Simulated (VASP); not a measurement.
Computed with PBE GGA with D3 dispersion (Becke-Johnson damping), VASP's PBE PAW potentials (set 64) (plane waves; VASP).

The input files of a VASP run:

File KPOINTS:
```
Automatic
0
gamma
 12 12 1
0 0 0
```

INCAR:
```
! general
SYSTEM   =  MoS2 bilayer
PREC     =  Accurate
ENCUT    =  400   ! plane-wave cut-off (eV)
LREAL    =  .False.   ! projection in real space or not
LASPH    =  .True.   ! aspherical one-centre terms
ISYM     =  0

! electronic loop
EDIFF    =  1E-6   ! SCF stop (eV)
NELM     =  100
ALGO     =  Normal   ! blocked Davidson
LMAXMIX  =  4

! smearing
ISMEAR   =  0   ! Gaussian
SIGMA    =  0.05   ! width (eV)

! functional
GGA      =  PE   ! PBE
IVDW     =  12

! ions
ISIF     =  2   ! forces and stress, cell fixed

! output
LWAVE    =  .False.
LCHARG   =  .False.
LORBIT   =  11   ! lm-projected
LVHAR    =  .True.

! other
LDIPOL   =  .True.
IDIPOL   =  3
DIPOL    =  0.5 0.5 0.5
```

### KPOINTS_OPT
```
k-points along high-symmetry lines
15
Line-mode
Reciprocal
  0.000000   0.000000   0.000000 ! GAMMA
  0.500000   0.000000   0.000000 ! M

  0.500000   0.000000   0.000000 ! M
  0.333333   0.333333   0.000000 ! K

  0.333333   0.333333   0.000000 ! K
  0.000000   0.000000   0.000000 ! GAMMA
```

POSCAR:
```
MoS2 bilayer
3.2174820
  1.0000000049   0.0000000000   0.0000000000
 -0.5000000025   0.8660253761   0.0000000000
  0.0000000000   0.0000000000   7.8985634980
Mo S
2 4
Cart
  0.5000005025   0.2886748367   3.0070454773
 -0.0000005000   0.5773505394   4.8915180207
 -0.0000005000   0.5773505394   3.4870776606
 -0.0000005000   0.5773505394   2.5265109407
  0.5000005025   0.2886748367   5.3720525574
  0.5000005025   0.2886748367   4.4114858374
```

POTCAR, in this order: Mo_sv S (PBE.64 set). Program: vasp_std.

The resulting files:

**OUTCAR**
```
 ion  position               nearest neighbor table
   1  0.667  0.333  0.381-   3 2.42   3 2.42   3 2.42   4 2.42   4 2.42   4 2.42
   2  0.333  0.667  0.619-   6 2.42   6 2.42   6 2.42   5 2.42   5 2.42   5 2.42
   3  0.333  0.667  0.441-   1 2.42   1 2.42   1 2.42
   4  0.333  0.667  0.320-   1 2.42   1 2.42   1 2.42
   5  0.667  0.333  0.680-   2 2.42   2 2.42   2 2.42
   6  0.667  0.333  0.559-   2 2.42   2 2.42   2 2.42
 Subroutine IBZKPT returns following result:
 Found     74 irreducible k-points:

 Following reciprocal coordinates:
            Coordinates               Weight
  0.000000  0.000000  0.000000      1.000000
  0.083333 -0.000000  0.000000      2.000000
  0.000000  0.083333  0.000000      2.000000
 -0.083333  0.083333  0.000000      2.000000
  0.166667  0.000000  0.000000      2.000000
  0.000000  0.166667  0.000000      2.000000
 -0.166667  0.166667  0.000000      2.000000
  0.250000 -0.000000  0.000000      2.000000
  0.000000  0.250000  0.000000      2.000000
 -0.250000  0.250000  0.000000      2.000000
  0.333333 -0.000000  0.000000      2.000000
  0.000000  0.333333  0.000000      2.000000
 -0.333333  0.333333  0.000000      2.000000
...
```

**OSZICAR**
```
       N       E                     dE             d eps       ncg     rms          rms(c)
DAV:   1     0.377147600855E+03    0.37715E+03   -0.25302E+04  5884   0.117E+03
DAV:   2    -0.201986834387E+02   -0.39735E+03   -0.39040E+03  5981   0.312E+02
DAV:   3    -0.458806720861E+02   -0.25682E+02   -0.25435E+02  5665   0.732E+01
DAV:   4    -0.467099005870E+02   -0.82923E+00   -0.82698E+00  6113   0.128E+01
DAV:   5    -0.467341302810E+02   -0.24230E-01   -0.24206E-01  5758   0.206E+00    0.329E+01
DAV:   6    -0.444452976805E+02    0.22888E+01   -0.25754E+01  5113   0.261E+01    0.132E+01
DAV:   7    -0.440068592020E+02    0.43844E+00   -0.11052E+01  5132   0.170E+01    0.810E+00
DAV:   8    -0.436278003039E+02    0.37906E+00   -0.17626E+00  6336   0.729E+00    0.269E+00
DAV:   9    -0.436412116305E+02   -0.13411E-01   -0.20885E-01  6429   0.211E+00    0.138E+00
DAV:  10    -0.436284973483E+02    0.12714E-01   -0.83645E-02  5807   0.156E+00    0.333E-01
DAV:  11    -0.436280497554E+02    0.44759E-03   -0.37283E-03  5802   0.335E-01    0.164E-01
DAV:  12    -0.436278576115E+02    0.19214E-03   -0.38366E-04  5784   0.932E-02    0.902E-02
DAV:  13    -0.436277434555E+02    0.11416E-03   -0.83713E-04  5857   0.138E-01    0.352E-02
DAV:  14    -0.436277827170E+02   -0.39262E-04   -0.50149E-05  6107   0.389E-02    0.194E-02
DAV:  15    -0.436278530310E+02   -0.70314E-04   -0.32315E-05  5114   0.227E-02    0.108E-02
DAV:  16    -0.436279068579E+02   -0.53827E-04   -0.10216E-05  4962   0.129E-02    0.867E-03
DAV:  17    -0.436279445474E+02   -0.37690E-04   -0.20084E-06  4217   0.723E-03    0.568E-03
DAV:  18    -0.436279798231E+02   -0.35276E-04   -0.37781E-06  4597   0.606E-03    0.409E-03
DAV:  19    -0.436279955232E+02   -0.15700E-04   -0.18173E-06  4106   0.440E-03    0.154E-03
DAV:  20    -0.436280045473E+02   -0.90241E-05   -0.66002E-07  3878   0.306E-03    0.186E-03
DAV:  21    -0.436280166365E+02   -0.12089E-04   -0.77823E-07  3925   0.293E-03    0.190E-03
DAV:  22    -0.436280220208E+02   -0.53843E-05   -0.12299E-07  3698   0.104E-03    0.102E-03
DAV:  23    -0.436280290057E+02   -0.69849E-05   -0.34700E-07  3777   0.111E-03    0.408E-04
DAV:  24    -0.436280309421E+02   -0.19365E-05   -0.53902E-08  3449   0.544E-04    0.455E-04
DAV:  25    -0.436280324507E+02   -0.15086E-05   -0.86556E-08  3516   0.533E-04    0.181E-04
DAV:  26    -0.436280327198E+02   -0.26913E-06   -0.15378E-08  3330   0.278E-04
   1 F= -.45791613E+02 E0= -.45791613E+02  d E =-.162794E-27
       N       E                     dE             ncg
```

### OUTCAR
```
------------------------ aborting loop because EDIFF is reached ----------------------------------------
 Edisp (eV)   -2.16358
  FORCE on cell =-STRESS in cart. coord.  units (eV):
  Direction    XX          YY          ZZ          XY          YZ          ZX
  --------------------------------------------------------------------------------------
  Total      -3.92794    -3.92789    -0.38222     0.00004    -0.00000    -0.00000
  in kB     -27.62157   -27.62121    -2.68780     0.00029    -0.00000    -0.00001
  external pressure =      -19.31 kB  Pullay stress =        0.00 kB
  volume of cell :      227.84
      direct lattice vectors                 reciprocal lattice vectors
     3.217482016  0.000000000  0.000000000     0.310802048  0.179441653  0.000000000
    -1.608741008  2.786421059  0.000000000     0.000000000  0.358883305  0.000000000
     0.000000000  0.000000000 25.413485881     0.000000000  0.000000000  0.039349187
 POSITION                                       TOTAL-FORCE (eV/Angst)
 -----------------------------------------------------------------------------------
      1.60874      0.92881      9.67511        -0.000062      0.000036      0.004453
     -0.00000      1.85761     15.73837         0.000062     -0.000036     -0.004455
     -0.00000      1.85761     11.21961         0.000031     -0.000018      0.008538
     -0.00000      1.85761      8.12900         0.000031     -0.000018      0.008073
      1.60874      0.92881     17.28448        -0.000031      0.000018     -0.008074
      1.60874      0.92881     14.19388        -0.000031      0.000018     -0.008536
 -----------------------------------------------------------------------------------
    total drift:                               -0.000000     -0.000000      0.000006
  FREE ENERGIE OF THE ION-ELECTRON SYSTEM (eV)
  ---------------------------------------------------
  free  energy   TOTEN  =       -45.7916127639 eV

  energy  without entropy=      -45.7916127639  energy(sigma->0) =      -45.79161276

 total charge

# of ion       s       p       d       tot
------------------------------------------
    1        2.287   6.212   3.916  12.415
    2        2.287   6.212   3.916  12.415
    3        1.364   2.334   0.000   3.698
    4        1.362   2.334   0.000   3.696
    5        1.362   2.334   0.000   3.696
    6        1.364   2.334   0.000   3.698
--------------------------------------------------
tot         10.026  21.759   7.832  39.617
```
(Selected blocks of OUTCAR.)

The cell holds a wide vacuum, so values per volume refer to the whole cell.

The cell is a sheet with vacuum, built from a generated structure.
